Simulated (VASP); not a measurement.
Data:

```yaml
crystal:
  lattice:
    - [0.00000, 2.84708, 2.84708]
    - [2.84708, 0.00000, 2.84708]
    - [2.84708, 2.84708, 0.00000]
  atoms:
    - { symbol: Eu, position: [0.00000, 0.00000, 0.00000] }
    - { symbol: S, position: [0.50000, 0.50000, 0.50000] }
```

These are HSEsol screened hybrid, VASP's PBE PAW potentials (set 64) (plane waves; VASP 6.6.1) values and carry that method's errors. Run with 520 eV cut-off, 6×6×6 Γ-centred mesh, Gaussian smearing of 0.050 eV, potentials Eu_2 S.

The 4f electrons are frozen in the core of the lanthanide potential, so 4f levels, which can set the real gap, and their magnetism are missing.

Problem. Give the stress tensor in GPa (positive for a compressed cell).

Solution. 
```
2.77  0.00  0.00
0.00  2.77  0.00
0.00  0.00  2.77
```
The pressure is its mean diagonal, 2.77 GPa.

The compound is EuS in the rock salt structure. This cell is one point of a volume scan, at 0.91 of the reference volume. The cell's shape comes from a PBE relaxation.
